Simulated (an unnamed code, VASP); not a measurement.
# Ga2AsP: VASP beside the unnamed code

Aim: how closely do two programs agree when they are given the same cell, functional and k mesh? Of the first pair: The structure shown is the start of the unnamed-code relaxation below; VASP solves that cell, so the two are compared at the walk's first step.

Program: the unnamed code. Level of theory: plane waves, with VASP 6.6.1 beside it; LDA. Results are calculated unless marked as measured.

**1. The starting structure**

The cell holds 16 atoms: 8 Ga, 4 As and 4 P. Its edges and angles: a = 3.926 Å, b = 3.926 Å, c = 22.208 Å, α = 90.0°, β = 90.0°, γ = 90.0°. It derives from GaAs and GaP. As first built, before any earlier steps moved the atoms or strained the cell (in the runner's words): kind superlattice; a GaAs; b GaP; planes_each 8; in_plane_lattice_ang 5.5521; series ['offset GaAs GaP', 5.5521, 'in-plane lattice (Å)']. The structure's axis is c.

**2. The unnamed code: relaxation, LDA**

The unnamed code runs on its PAW soft_1 files.

The two programs are compared at the cell with which this relaxation starts, whose forces are those of its first step.

The input, input.yaml:

```yaml
crystal:
  lattice:
    - [3.9259275598, 0.0, 0.0]
    - [0.0, 3.9259275598, 0.0]
    - [0.0, 0.0, 22.2084]
  atoms:
    - { symbol: Ga, position: [0.0, 0.0, 0.0] }
    - { symbol: As, position: [0.5, 0.0, 0.0649017939] }
    - { symbol: Ga, position: [0.5, 0.5, 0.1298035878] }
    - { symbol: As, position: [0.0, 0.5, 0.1947053817] }
    - { symbol: Ga, position: [0.0, 0.0, 0.2596071757] }
    - { symbol: As, position: [0.5, 0.0, 0.3245089696] }
    - { symbol: Ga, position: [0.5, 0.5, 0.3894107635] }
    - { symbol: As, position: [0.0, 0.5, 0.4543125574] }
    - { symbol: Ga, position: [0.0, 0.0, 0.5192143513] }
    - { symbol: P, position: [0.5, 0.0, 0.5793125574] }
    - { symbol: Ga, position: [0.5, 0.5, 0.6394107635] }
    - { symbol: P, position: [0.0, 0.5, 0.6995089696] }
    - { symbol: Ga, position: [0.0, 0.0, 0.7596071757] }
    - { symbol: P, position: [0.5, 0.0, 0.8197053817] }
    - { symbol: Ga, position: [0.5, 0.5, 0.8798035878] }
    - { symbol: P, position: [0.0, 0.5, 0.9399017939] }
kpoints:
  mp_grid: { grid: [6, 6, 2] }
scf:
  occupations: { method: fermi_dirac, width: 0.02 }
  n_extra_bands: 16
hamiltonian:
  xc: lda
  pseudopotentials: { kind: paw, paw: { folder: soft_1 }, xc_functional: pbe }
output:
  forces: true
relax:
  f_tol: 0.03
  max_steps: 40
  cell: { fix: [a, b, angles] }
```

Run with:

```sh
$ dft run input.yaml --threads 4 --pin off --max-ram 11264MiB --backend cpu --events-out ev --progress --plain --runs-dir out
```

Numbers of over 12 decimals in the logs are rounded to 6 here.

Output:

```text
scf.n_extra_bands = 16 over 92 filled bands (N_el = 184.0): the run solves 108 bands
Engine: dft, x86_64-unknown-linux-gnu
Pseudopotentials: kind: paw
Pseudopotential: Ga, paw, valence charge 13, recommended cutoff 420 eV (normal), soft_1/Ga.paw
Pseudopotential: As, paw, valence charge 15, recommended cutoff 420 eV (normal), soft_1/As.paw
Pseudopotential: P, paw, valence charge 5, recommended cutoff 420 eV (normal), soft_1/P.paw
Functional definition: SPW92
  exchange = slater_x
  correlation = pw_c
Crystal: 16 atoms, lattice volume = 342.296 Å³
Basis set: ecut = 420 eV, 6779 PW (Γ)
Bands: 108, of which v1, the nominal top of the filled ones, is band 92 counted from 1 (91 counted from 0)
Symmetry: 8 space group operations
Space group: P-4m2 (ITA 115), of the structure as read, at distance tolerance 7.0e-5 Å
k-points: 20 of 72
Non-local potential: Ga, projectors of the file, l = 0: 2, l = 1: 2, l = 2: 3, l = 3: 1
Non-local potential: As, projectors of the file, l = 0: 2, l = 1: 2, l = 2: 3, l = 3: 1
Non-local potential: P, projectors of the file, l = 0: 2, l = 1: 2, l = 2: 1
PAW form: soft (Blöchl's): semilocal exchange-correlation on the pseudo side does not see the compensation charge
PAW frozen core: Ga, regenerated for the run's functional, and the local potential with it (the file was generated under x = pbe(κ = 0.804, μ = 0.219515), c = pbe(β = 0.066725))
PAW frozen core: As, regenerated for the run's functional, and the local potential with it (the file was generated under x = pbe(κ = 0.804, μ = 0.219515), c = pbe(β = 0.066725))
PAW frozen core: P, regenerated for the run's functional, and the local potential with it (the file was generated under x = pbe(κ = 0.804, μ = 0.219515), c = pbe(β = 0.066725))
PAW one-centre angular grid: Ga, 590 points (default); XC on 64 Gauss nodes
PAW one-centre angular grid: As, 590 points (default); XC on 64 Gauss nodes
PAW one-centre angular grid: P, 110 points (default); XC on 64 Gauss nodes
Initial density: superposition of atomic densities (chi_scale 0.1, normalization cell, long waves 33 % of neutral atoms (reshape's long-wave potential 1.33 eV rms, cloud 2.41 Å wide))
Initial wavefunctions: pseudopotential atomic-orbital guess
Functional: x = slater, c = lda
SCF iter   1: F=—  HF=-51662.129167 eV  |F-HF|=—  |Δ(HF+E_count)|=         —  Δρ=4.29e-2  dr2=1.75e1  ethr=3.10e-3  ⟨swp⟩=7.0  Hψ=8554  notcnv=0  defer=2
preconditioner: auto → Kerker (q_TF=auto, 2.460 Å⁻¹)  [metal: Δε(μ)=0.020 eV  Ē_g=13.800 eV  σ=0.020 eV  W_gap=0.24  n_scr=96 (ndim 8)  ℏωp=24.1 eV  f_vac=0.000  D(μ)=5.53/eV (n_scr^D=32)]
SCF iter   2: F=—  HF=-51661.182128 eV  |F-HF|=—  |Δ(HF+E_count)|=   9.47e-1  Δρ=2.62e-2  dr2=8.75e0  ethr=3.10e-3  ⟨swp⟩=2.0  Hψ=2621  notcnv=0  defer=187
SCF iter   3: F=—  HF=-51660.373943 eV  |F-HF|=—  |Δ(HF+E_count)|=   8.08e-1  Δρ=5.61e-3  dr2=3.25e0  ethr=3.10e-3  ⟨swp⟩=2.1  Hψ=2243  notcnv=0  defer=187
SCF iter   4: F=—  HF=-51660.298485 eV  |F-HF|=—  |Δ(HF+E_count)|=   7.55e-2  Δρ=5.15e-3  dr2=2.20e0  ethr=1.77e-3  ⟨swp⟩=1.8  Hψ=2546  notcnv=0  defer=163
SCF iter   5: F=—  HF=-51660.292453 eV  |F-HF|=—  |Δ(HF+E_count)|=   6.03e-3  Δρ=4.86e-3  dr2=1.35e0  ethr=1.20e-3  ⟨swp⟩=2.0  Hψ=2092  notcnv=0  defer=163
SCF iter   6: F=—  HF=-51660.148721 eV  |F-HF|=—  |Δ(HF+E_count)|=   1.44e-1  Δρ=2.37e-3  dr2=6.47e-1  ethr=7.35e-4  ⟨swp⟩=2.5  Hψ=3388  notcnv=0  defer=166
SCF iter   7: F=—  HF=-51660.115112 eV  |F-HF|=—  |Δ(HF+E_count)|=   3.36e-2  Δρ=2.06e-3  dr2=3.96e-1  ethr=3.52e-4  ⟨swp⟩=1.9  Hψ=2189  notcnv=0  defer=166
SCF iter   8: F=—  HF=-51660.076538 eV  |F-HF|=—  |Δ(HF+E_count)|=   3.86e-2  Δρ=1.56e-3  dr2=2.17e-2  ethr=2.15e-4  ⟨swp⟩=4.0  Hψ=2561  notcnv=0  defer=166
SCF iter   9: F=—  HF=-51660.074050 eV  |F-HF|=—  |Δ(HF+E_count)|=   2.49e-3  Δρ=5.61e-4  dr2=2.48e-3  ethr=1.18e-5  ⟨swp⟩=2.5  Hψ=4106  notcnv=0  defer=174
SCF iter  10: F=—  HF=-51660.073698 eV  |F-HF|=—  |Δ(HF+E_count)|=   3.52e-4  Δρ=3.27e-4  dr2=1.69e-3  ethr=1.35e-6  ⟨swp⟩=2.0  Hψ=3435  notcnv=0  defer=174
SCF iter  11: F=—  HF=-51660.073672 eV  |F-HF|=—  |Δ(HF+E_count)|=   2.60e-5  Δρ=9.12e-5  dr2=1.71e-4  ethr=9.16e-7  ⟨swp⟩=2.0  Hψ=2138  notcnv=0  defer=174
SCF iter  12: F=—  HF=-51660.073668 eV  |F-HF|=—  |Δ(HF+E_count)|=   4.14e-6  Δρ=3.74e-5  dr2=4.67e-5  ethr=9.29e-8  ⟨swp⟩=2.9  Hψ=3760  notcnv=0  defer=174
SCF iter  13: F=—  HF=-51660.073727 eV  |F-HF|=—  |Δ(HF+E_count)|=   5.92e-5  Δρ=2.56e-5  dr2=1.65e-5  ethr=2.54e-8  ⟨swp⟩=2.0  Hψ=2893  notcnv=0  defer=174
SCF iter  14: F=—  HF=-51660.073727 eV  |F-HF|=—  |Δ(HF+E_count)|=   7.77e-7  Δρ=2.22e-5  dr2=4.65e-6  ethr=8.97e-9  ⟨swp⟩=2.0  Hψ=3420  notcnv=0  defer=174
SCF iter  15: F=—  HF=-51660.073724 eV  |F-HF|=—  |Δ(HF+E_count)|=   2.24e-6  Δρ=9.77e-6  dr2=1.09e-6  ethr=2.53e-9  ⟨swp⟩=2.0  Hψ=3421  notcnv=0  defer=174
[...]
SCF iter   1: F=—  HF=-51660.130829 eV  |F-HF|=—  |Δ(HF+E_count)|=         —  Δρ=1.95e-3  dr2=1.29e-2  ethr=7.02e-6  ⟨swp⟩=4.1  Hψ=11400  notcnv=0
preconditioner: auto → Resta (q_TF=auto, 2.468 Å⁻¹)  ε∞=4.1  [insulator: Δε(μ)=0.992 eV  Ē_g=13.929 eV  σ=0.020 eV  W_gap=1.00  n_scr=96 (ndim 8)  ℏωp=24.3 eV  f_vac=0.024  D(μ)=0.00/eV (n_scr^D=0)  ε∞_Penn≈4.1]
SCF iter   2: F=—  HF=-51660.128768 eV  |F-HF|=—  |Δ(HF+E_count)|=   2.06e-3  Δρ=1.11e-3  dr2=3.14e-3  ethr=7.00e-6  ⟨swp⟩=3.3  Hψ=2594  notcnv=0
SCF iter   3: F=—  HF=-51660.128282 eV  |F-HF|=—  |Δ(HF+E_count)|=   4.86e-4  Δρ=3.78e-4  dr2=8.61e-4  ethr=1.70e-6  ⟨swp⟩=2.2  Hψ=2657  notcnv=0
SCF iter   4: F=—  HF=-51660.128266 eV  |F-HF|=—  |Δ(HF+E_count)|=   1.62e-5  Δρ=8.35e-5  dr2=2.59e-5  ethr=4.68e-7  ⟨swp⟩=2.3  Hψ=3237  notcnv=0
SCF iter   5: F=—  HF=-51660.128269 eV  |F-HF|=—  |Δ(HF+E_count)|=   3.36e-6  Δρ=3.74e-5  dr2=3.44e-6  ethr=1.41e-8  ⟨swp⟩=2.0  Hψ=4016  notcnv=0
SCF iter   6: F=-51660.128266 eV  HF=-51660.128266 eV  |F-HF|=4.85e-7  |Δ(HF+E_count)|=   2.86e-6  Δρ=1.22e-5  dr2=4.78e-7  ethr=8.70e-10  ⟨swp⟩=5.1  Hψ=9316  notcnv=0
SCF 2 converged in 6 iterations: F = -51660.128266 eV  dr2 = 4.78e-7
  greatest PAW one-centre occupation: 0.999 electrons in one spin orbital (limit 2), on the As atom at site 3 (counted from 0), in its partial waves of l = 2
relax step   2: F+E_penalty+E_count = -51660.12826589 eV  Δ(F+E_penalty+E_count) = -5.454e-2 eV  max|allowed force component| = 3.239e-2 eV/Å  Δτ_max = 0.0195 Å  P = -0.834 GPa  Ω = 335.522 Å³  energy of the carried Pulay correction = +9.764e-4 eV  fix = [a, b, alpha, beta, gamma]  reactions: a -1.229, b -1.229 GPa  (6 SCF iters, dr2 threshold 1.60e-6 eV, accepted)
[...]
relax step   3: F+E_penalty+E_count = -51660.12859570 eV  Δ(F+E_penalty+E_count) = -3.298e-4 eV  max|allowed force component| = 2.268e-3 eV/Å  Δτ_max = 0.0095 Å  P = -0.801 GPa  Ω = 335.375 Å³  energy of the carried Pulay correction = +9.977e-4 eV  fix = [a, b, alpha, beta, gamma]  reactions: a -1.204, b -1.204 GPa  (6 SCF iters, dr2 threshold 6.56e-8 eV, accepted)
[...]
relax step   4: F+E_penalty+E_count = -51660.12762987 eV  Δ(F+E_penalty+E_count) = +9.658e-4 eV  max|allowed force component| = 2.273e-3 eV/Å  Δτ_max = 0.0000 Å  P = -0.802 GPa  Ω = 335.375 Å³  fix = [a, b, alpha, beta, gamma]  reactions: a -1.204, b -1.204 GPa  stress off target by 2.47e-3 GPa on what of the cell is left free  SCF on the basis re-selected at this cell (its energy is not comparable with the rows above)  (6 SCF iters)
basis re-selected at this cell: Δ(F+E_penalty+E_count) = +9.658e-4 eV, ΔP = -0.001 GPa vs the last step (what re-selecting the basis moved, of the pressure what is left beyond the Pulay correction that the steps carried, after the strain that the cell walked since its last selection, with what the two solves' SCF thresholds leave and, on support functions, any second-order correction that the steps lacked; it is no m [...]
SCF converged after 6 iterations
Free energy (F): -51660.127630 eV
Harris-Foulkes:  -51660.127630 eV  (|F-HF|=4.37e-11)
Internal energy: -51660.127630 eV  (E = F + TS)
E sigma→0 (E₀):  -51660.127630 eV
Fermi energy:    8.070345 eV
--- Per-component energies (eV) ---
  E_band       = -1546.030042
  E_kinetic    = 1571.152975
  E_local      = -27432.804267  (includes V_loc(G=0)·N_el)
  E_nonlocal   = -2153.806935
  E_hartree    = 15626.929866
  E_xc         = -1077.911122
  E_vxc        = -997.313381  (∫ρ·V_xc dr)
  E_paw        = -25170.711741  (= ΣΔE_a)
  E_vpaw       = -3787.117149  (= ΣTr[D̂ρ^β])
  E_aug_tail   = -0.001721  (compensation charges beyond the density's cutoff)
  E_ewald      = -13045.572858
  E_core_change = 22.598174  (= ΣΔE_core)
  E_smearing   = -0.000000  (= −TS)
  E_closure    = 0.000000  (closes the sum)
  Σ components = -51660.127630   (vs F -51660.127630, Δ=0.00e0)
--- Forces (eV/Å), atoms counted from 1 ---
  atom   1  Ga     0.00000000     0.00000000     0.00128423
  atom   2  As     0.00000000    -0.00000000     0.00208134
  atom   3  Ga     0.00000000     0.00000000    -0.00086325
  atom   4  As     0.00000000    -0.00000000    -0.00050560
  atom   5  Ga     0.00000000    -0.00000000     0.00000000
  atom   6  As     0.00000000     0.00000000     0.00050560
  atom   7  Ga     0.00000000     0.00000000     0.00086325
  atom   8  As     0.00000000    -0.00000000    -0.00208134
  atom   9  Ga     0.00000000    -0.00000000    -0.00128423
  atom  10  P      0.00000000    -0.00000000    -0.00227321
  atom  11  Ga     0.00000000     0.00000000     0.00074601
  atom  12  P      0.00000000    -0.00000000     0.00005129
  atom  13  Ga     0.00000000    -0.00000000     0.00000000
  atom  14  P      0.00000000    -0.00000000    -0.00005129
  atom  15  Ga     0.00000000    -0.00000000    -0.00074601
  atom  16  P      0.00000000     0.00000000     0.00227321
  max |Σ_I F_I| component: 2.82e-16 eV/Å
--- Stress (GPa, compression-positive) ---
       -1.203954       0.000000       0.000000
        0.000000      -1.203954       0.000000
        0.000000       0.000000       0.002474
  P = ⅓ Tr σ = -0.8018 GPa (-8.018 kbar)
--- Relaxed structure (3 steps of the walk, 3 accepted, 1 SCFs on fresh bases) ---
  F+E_penalty+E_count = -51660.12762987 eV   max|allowed force component| = 2.273e-3 eV/Å   (the final SCF, on the basis selected at the relaxed cell)
  cell:  # Å, volume = 335.3750 Å³
    - [3.9259275598, 0.0, 0]
    - [0.0, 3.9259275598, 0.0]
    - [0, 0.0, 21.759358]
  atoms:
    - { symbol: Ga, position: [0, 0.0, 0.000449251] }
    - { symbol: As, position: [0.5, 0.0, 0.065245] }
    - { symbol: Ga, position: [0.5, 0.5, 0.129968] }
    - { symbol: As, position: [0, 0.5, 0.194791] }
    - { symbol: Ga, position: [0, 0.0, 0.259607] }
    - { symbol: As, position: [0.5, 0.0, 0.324424] }
    - { symbol: Ga, position: [0.5, 0.5, 0.389246] }
    - { symbol: As, position: [0, 0.5, 0.453969] }
    - { symbol: Ga, position: [0, 0.0, 0.518765] }
    - { symbol: P, position: [0.5, 0.0, 0.578982] }
    - { symbol: Ga, position: [0.5, 0.5, 0.639249] }
    - { symbol: P, position: [0, 0.5, 0.699423] }
    - { symbol: Ga, position: [0, 0.0, 0.759607] }
    - { symbol: P, position: [0.5, 0.0, 0.819791] }
    - { symbol: Ga, position: [0.5, 0.5, 0.879965] }
    - { symbol: P, position: [0, 0.5, 0.940232] }
```

The job ended after 54 s (4 threads of AMD EPYC 7R13 (Zen 3), shared host; peak memory 1.4 GiB).

[end of part 1 of 2]

[Lines on the potential files, build, host, timing and source positions are cut from VASP's logs without a mark.]

[Logs are printed without paths, hosts, clocks, repeated set-up lines and the standing remarks that a program may print on its own settings, such as how far it seeks lower states.]

[Hosts, paths, dates, database ids (printed as entryN), source tags and the programs' standing remarks are cut or masked in the printed files.]

[VASP runs that did not converge can be left out without a line of their own.]
